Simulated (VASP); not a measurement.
# GaF (F-43m) in VASP: settings compared

The runs below take GaF through relaxation of cell and atoms, relaxation of the atoms, with vdW-DF2, PBE0, PBE, RPBE.

Program: VASP 6.6.1. These are calculated values, not measurements. Logs are shortened: lines on timing, memory, paths and dates and some standing lists are left out, and cuts for length are marked.

## Step 1: Starting point

It takes space group F-43m (No. 216, cubic). Conventional cell: a = 5.154 Å, b = 5.154 Å, c = 5.154 Å, α = 90.00°, β = 90.00°, γ = 90.00°. Around Ga (site symmetry -43m) lie 4 F at 2.23 Å. F (site symmetry -43m) has 4 Ga at 2.23 Å as nearest neighbours.

The cell was built by a generator and needn't be a form met in nature.

## Step 2: Relaxation of cell and atoms, vdW-DF2

File INCAR:

```
PREC = Accurate
ENCUT = 600
EDIFF = 1E-7
ISMEAR = -1
SIGMA = 0.05
LREAL = F
LASPH = T
NELM = 80
ALGO = Normal
ISIF = 3
LWAVE = F
LCHARG = F
GGA = ML
LUSE_VDW = T
AGGAC = 0.0
ZAB_VDW = -1.8867
IBRION = 2
NSW = 40
EDIFFG = -0.02
```

File KPOINTS:

```
Automatic mesh
0
Gamma
  9 9 9
```

File POSCAR:

```
GaF
1.0
    0.0000000000      2.5769602800      2.5769602800
    2.5769602800      0.0000000000      2.5769602800
    2.5769602800      2.5769602800      0.0000000000
Ga F
1 1
Direct
    0.2500000000      0.2500000000      0.2500000000
    0.0000000000      0.0000000000      0.0000000000
```

Potentials or basis: VASP PAW PBE potentials, release 64 (Ga_d, F).

On the command line:

```console
$ cat potpaw_PBE.64/Ga_d/POTCAR potpaw_PBE.64/F/POTCAR > POTCAR
$ mpirun -np 1 vasp_std > vasp.out
```

OUTCAR:

```text
PREC = Accurate
   ENCUT = 600
   EDIFF = 1E-7
   ISMEAR = -1
   LREAL = F
   LASPH = T
   NELM = 80
   ISIF = 3
   GGA = ML
   IBRION = 2
   NSW = 40
   EDIFFG = -0.02

 ion  position               nearest neighbor table
   1  0.250  0.250  0.250-   2 2.23   2 2.23   2 2.23   2 2.23
   2  0.000  0.000  0.000-   1 2.23   1 2.23   1 2.23   1 2.23

  LATTYP: Found a face centered cubic cell.
 ALAT       =     5.1539205600

  Lattice vectors:

 A1 = (   0.0000000000,   2.5769602800,   2.5769602800)
 A2 = (   2.5769602800,   0.0000000000,   2.5769602800)
 A3 = (   2.5769602800,   2.5769602800,   0.0000000000)

Analysis of symmetry for initial positions (statically):
=====================================================================
 Subroutine PRICEL returns:
 Original cell was already a primitive cell.

 Routine SETGRP: Setting up the symmetry group for a
 face centered cubic supercell.

 Subroutine GETGRP returns: Found 24 space group operations
 (whereof 24 operations were pure point group operations)
 out of a pool of 48 trial point group operations.

The static configuration has the point symmetry T_d .

Analysis of symmetry for dynamics (positions and initial velocities):
=====================================================================
 Subroutine PRICEL returns:
 Original cell was already a primitive cell.

 Routine SETGRP: Setting up the symmetry group for a
 face centered cubic supercell.

 Subroutine GETGRP returns: Found 24 space group operations
 (whereof 24 operations were pure point group operations)
 out of a pool of 48 trial point group operations.

The dynamic configuration has the point symmetry T_d .

 Subroutine INISYM returns: Found 24 space group operations
 (whereof 24 operations are pure point group operations),
 and found     1 'primitive' translations

----------------------------------------------------------------------------------------

                                     Primitive cell

  volume of cell :      34.2258

  direct lattice vectors                    reciprocal lattice vectors
     0.000000000  2.576960280  2.576960280    -0.194027050  0.194027050  0.194027050
     2.576960280  0.000000000  2.576960280     0.194027050 -0.194027050  0.194027050
     2.576960280  2.576960280  0.000000000     0.194027050  0.194027050 -0.194027050

  length of vectors
     3.644372178  3.644372178  3.644372178     0.336064708  0.336064708  0.336064708

  position of ions in fractional coordinates (direct lattice)
     0.250000000  0.250000000  0.250000000
     0.000000000  0.000000000  0.000000000

  ion indices of the primitive-cell ions
   primitive index   ion index
                 1           1
                 2           2

----------------------------------------------------------------------------------------

 KPOINTS: Automatic mesh

Automatic generation of k-mesh.
 Grid dimensions read from file:
 generate k-points for:    9    9    9

 Generating k-lattice:

  Cartesian coordinates                     Fractional coordinates (reciprocal lattice)
    -0.021558561  0.021558561  0.021558561     0.111111111  0.000000000  0.000000000
     0.021558561 -0.021558561  0.021558561     0.000000000  0.111111111  0.000000000
     0.021558561  0.021558561 -0.021558561     0.000000000  0.000000000  0.111111111

  Length of vectors
     0.037340523  0.037340523  0.037340523

  Shift w.r.t. Gamma in fractional coordinates (k-lattice)
     0.000000000  0.000000000  0.000000000

 Subroutine IBZKPT returns following result:
 ===========================================

 Found     35 irreducible k-points:

 Following reciprocal coordinates:
            Coordinates               Weight
  0.000000  0.000000  0.000000      1.000000
  0.111111  0.000000  0.000000      8.000000
  0.222222  0.000000  0.000000      8.000000
  0.333333  0.000000  0.000000      8.000000
  0.444444  0.000000  0.000000      8.000000
  0.111111  0.111111  0.000000      6.000000
[... 16 lines left out ...]
 -0.333333  0.333333  0.000000     12.000000
  0.444444  0.444444  0.000000      6.000000
 [... further k-points ...]
   k-points           NKPTS =     35   k-points in BZ     NKDIM =     35   number of bands    NBANDS=     14
   number of dos      NEDOS =    301   number of ions     NIONS =      2
   total plane-waves  NPLWV =  27000
   dimension x,y,z NGX =    30 NGY =   30 NGZ =   30
   dimension x,y,z NGXF=    60 NGYF=   60 NGZF=   60
   ions per type =               1   1
   NGX,Y,Z   is equivalent  to a cutoff of  13.69, 13.69, 13.69 a.u.
   NGXF,Y,Z  is equivalent  to a cutoff of  27.37, 27.37, 27.37 a.u.
 SYSTEM =  unknown system
   PREC   = accura    normal or accurate (medium, high low for compatibility)
   ISTART =      0    job   : 0-new  1-cont  2-samecut
   ICHARG =      2    charge: 1-file 2-atom 10-const
   ISPIN  =      1    spin polarized calculation?
   LNONCOLLINEAR =      F non collinear calculations
   LSORBIT =      F    spin-orbit coupling
   LASPH  =      T    aspherical Exc in radial PAW
   ENCUT  =  600.0 eV  44.10 Ry    6.64 a.u.   7.28  7.28  7.28*2*pi/ulx,y,z
   NELM   =     80;   NELMIN=  2; NELMDL= -5     # of ELM steps
   EDIFF  = 0.1E-06   stopping-criterion for ELM
   LREAL  =      F    real-space projection
   EDIFFG = -.2E-01   stopping-criterion for IOM
   NSW    =     40    number of steps for IOM
   IBRION =      2    ionic relax: 0-MD 1-quasi-New 2-CG
   NFREE  =      1    steps in history (QN), initial steepest desc. (CG)
   ISIF   =      3    stress and relaxation
   ISYM   =      2    0-nonsym 1-usesym 2-fastsym
   POTIM  = 0.5000    time-step for ionic-motion
   TEBEG  =    0.0;   TEEND  =   0.0 temperature during run
   PSTRESS=    0.0 pullay stress
   NELECT =      20.0000    total number of electrons
   NUPDOWN=      -1.0000    fix difference up-down
   EMIN   =  10.00;   EMAX   =-10.00  energy-range for DOS
   EFERMI =   0.00;   METHOD = LEGACY
   ISMEAR =    -1;   SIGMA  =   0.05  broadening in eV -4-tet -1-fermi 0-gaus
   EFERMI_NEDOS =   21; number of points for ismear=-14 and -15
   IALGO  =     38    algorithm
   IMIX   =      4    mixing-type and parameters
     AMIX     =   0.40;   BMIX     =  1.00
     AMIX_MAG =   1.60;   BMIX_MAG =  1.00
  volume/ion in A,a.u.               =      17.11       115.48
  Fermi-wavevector in a.u.,A,eV,Ry     =   1.368675  2.586421 25.487415  1.873272
  Thomas-Fermi vector in A             =   2.494618
   LORBIT       =      0    0 simple, 1 ext, 2 COOP (PROOUT), +10 PAW based schemes
   GGA     = ML    functional components
   LHFCALC =     F    Hartree Fock is set to
   AEXX    =    0.0000 exact exchange contribution
   IVDW_NL    =     1    kernel type
   BPARAM     = 6.3000
   IVDW    =     0    specifies the selected vdW correction
   LEPSILON=     F    determine dielectric tensor
   LRPA    =     F    only Hartree local field effects (RPA)
 conjugate gradient relaxation of ions
 non-spin polarized calculation
  energy-cutoff  :      600.00
  volume of cell :       34.23
 maximum number of plane-waves:      1158
 NGX is ok and might be reduce to    30
   NGX = 15   NGY = 15   NGZ = 15

--------------------------------------- Ionic step        1  -------------------------------------------

 number of electron      19.9999992 magnetization

 Free energy of the ion-electron system (eV)
  ---------------------------------------------------
  ext. energy  EPLUGINS =         0.00000000
  ---------------------------------------------------
  free energy    TOTEN  =        -2.21634813 eV

  energy without entropy =       -2.21634805  energy(sigma->0) =       -2.21634809

------------------------ aborting loop because EDIFF is reached ----------------------------------------

  FORCE on cell =-STRESS in cart. coord.  units (eV):
  Direction    XX          YY          ZZ          XY          YZ          ZX
  --------------------------------------------------------------------------------------
  -------------------------------------------------------------------------------------
  Total        3.9683890      3.9683890      3.9683890     -0.0000000      0.0000000     -0.0000000
  in kB      185.7683191    185.7683191    185.7683191     -0.0000000      0.0000000     -0.0000000
  external PRESSURE =     185.7683191 kB  Pullay stress =       0.0000000 kB

 VOLUME and BASIS-vectors are now :
 -----------------------------------------------------------------------------
  energy-cutoff  :      600.00
  volume of cell :       34.23
      direct lattice vectors                 reciprocal lattice vectors
     0.000000000  2.576960280  2.576960280    -0.194027050  0.194027050  0.194027050
     2.576960280  0.000000000  2.576960280     0.194027050 -0.194027050  0.194027050
     2.576960280  2.576960280  0.000000000     0.194027050  0.194027050 -0.194027050
[... 84 lines left out ...]
  FREE ENERGIE OF THE ION-ELECTRON SYSTEM (eV)
  ---------------------------------------------------
  free  energy   TOTEN  =        -2.8093232719 eV

  energy  without entropy=       -2.8093232718  energy(sigma->0) =       -2.80932327

Total vdW correction in eV:      4.3712451

--------------------------------------- Ionic step        4  -------------------------------------------

 number of electron      19.9999985 magnetization

 Free energy of the ion-electron system (eV)
  ---------------------------------------------------
  ext. energy  EPLUGINS =         0.00000000
  ---------------------------------------------------
  free energy    TOTEN  =        -2.81443981 eV

  energy without entropy =       -2.81443981  energy(sigma->0) =       -2.81443981

 E-fermi :   0.2949     XC(G=0):  -8.1731

 val. band max:       -0.8054153463   @ k =  -0.4444   0.4444   0.0000
 cond. band min:       1.8504670934   @ k =   0.4444   0.4444   0.0000
 fundamental gap:      2.6558824396
 Fermi energy:         0.2948938352

 k-point     1 :       0.0000    0.0000    0.0000
  band No.  band energies     occupation
      1     -22.1046      2.00000
      2     -13.9753      2.00000
      3     -13.9753      2.00000
      4     -13.9753      2.00000
      5     -13.9558      2.00000
      6     -13.9558      2.00000
      7      -4.5784      2.00000
      8      -3.6632      2.00000
      9      -3.6632      2.00000
     10      -3.6632      2.00000
     11       5.7708      0.00000
     12       5.7708      0.00000
     13       5.7708      0.00000
     14       9.0192      0.00000

 k-point     2 :       0.1111    0.0000    0.0000
  band No.  band energies     occupation
      1     -22.1006      2.00000
      2     -13.9738      2.00000
      3     -13.9738      2.00000
      4     -13.9714      2.00000
      5     -13.9558      2.00000
      6     -13.9558      2.00000
      7      -4.8127      2.00000
      8      -3.6799      2.00000
      9      -3.6799      2.00000
     10      -3.3415      2.00000
[... 362 lines left out ...]
 k-point    24 :       0.4444    0.4444    0.0000
  band No.  band energies     occupation
      1     -22.0545      2.00000
      2     -13.9679      2.00000
      3     -13.9502      2.00000
      4     -13.9502      2.00000
      5     -13.9481      2.00000
      6     -13.9440      2.00000
      7      -5.5093      2.00000
      8      -4.0375      2.00000
      9      -4.0375      2.00000
     10      -0.9109      2.00000
     11       1.8505      0.00000
     12       5.3648      0.00000
     13       5.3648      0.00000
     14       7.0358      0.00000

 [... further k-points ...]
[... 5 lines left out ...]
  --------------------------------------------------------------------------------------
  -------------------------------------------------------------------------------------
  Total       -0.0112490     -0.0112490     -0.0112490      0.0000000      0.0000000      0.0000000
  in kB       -0.3784426     -0.3784426     -0.3784426      0.0000000      0.0000000      0.0000000
  external PRESSURE =      -0.3784426 kB  Pullay stress =       0.0000000 kB

 VOLUME and BASIS-vectors are now :
 -----------------------------------------------------------------------------
  energy-cutoff  :      600.00
  volume of cell :       47.62
      direct lattice vectors                 reciprocal lattice vectors
    -0.000000000  2.876941112  2.876941112    -0.173795702  0.173795702  0.173795702
     2.876941112  0.000000000  2.876941112     0.173795702 -0.173795702  0.173795702
     2.876941112  2.876941112 -0.000000000     0.173795702  0.173795702 -0.173795702

 POSITION                                       TOTAL-FORCE (eV/Angst)
 -----------------------------------------------------------------------------------
      1.43847      1.43847      1.43847         0.000000      0.000000      0.000000
      0.00000      0.00000      0.00000        -0.000000     -0.000000     -0.000000
 -----------------------------------------------------------------------------------
    total drift:                               -0.000003     -0.000003     -0.000004

  FREE ENERGIE OF THE ION-ELECTRON SYSTEM (eV)
  ---------------------------------------------------
  free  energy   TOTEN  =        -2.8144398140 eV

  energy  without entropy=       -2.8144398140  energy(sigma->0) =       -2.81443981

Total vdW correction in eV:      4.3536614

 reached required accuracy - stopping structural energy minimisation
```

Run time: 4.1 min. Hardware: 1 thread of Intel Xeon Platinum 8259CL at 2.50GHz (Skylake/Cascade Lake), shared host; peak memory 0.36 GiB.

Results:

| Item | Value |
| --- | --- |
| Free energy | -2.8144 eV |
| Relaxed volume | 23.81 Å³/atom |
| Relaxed cell | a = 4.069 Å, b = 4.069 Å, c = 4.069 Å, α = 60.00°, β = 60.00°, γ = 60.00° |
| Space group after relaxing (to 0.05 Å) | F-43m (No. 216) |
| Energy gained by relaxing | 299.0 meV/atom |
| Ionic steps | 4 |
| Pressure after relaxing | 0.0 GPa |
| Band gap on the k mesh | 2.66 eV, indirect (least direct gap 2.69 eV) |

The path:
| step | energy change (eV) | largest force (eV/Å) | pressure (GPa) | volume (Å³) |
| --- | --- | --- | --- | --- |
| 1 | 0.0000 | 0.0000 | 18.58 | 34.23 |
| 2 | -0.5832 | 0.0000 | 1.94 | 45.03 |
| 3 | -0.5930 | 0.0000 | -1.02 | 49.15 |
| 4 | -0.5981 | 0.0000 | -0.04 | 47.62 |

Final structure:
```
Ga F
1.0
     0.00000    2.87694    2.87694
     2.87694    0.00000    2.87694
     2.87694    2.87694    0.00000
Ga F
1 1
Direct
  0.25000 0.25000 0.25000
  0.00000 0.00000 0.00000
```

Levels at points of the mesh, in eV from the valence-band top:
| k point | band 8 | band 9 | band 10 | band 11 | band 12 | band 13 |
| --- | --- | --- | --- | --- | --- | --- |
| (0.00, 0.00, 0.00) | -2.86 | -2.86 | -2.86 | 6.58 | 6.58 | 6.58 |

Caveat: the volume moved by over 15 % at a fixed basis, so the end points are rough; the PAW data sets were made with another functional, which shifts forces and pressure a little; an odd mesh through Γ misses points on the zone boundary, where band edges often lie.

(Continued in part 2 of 3.)
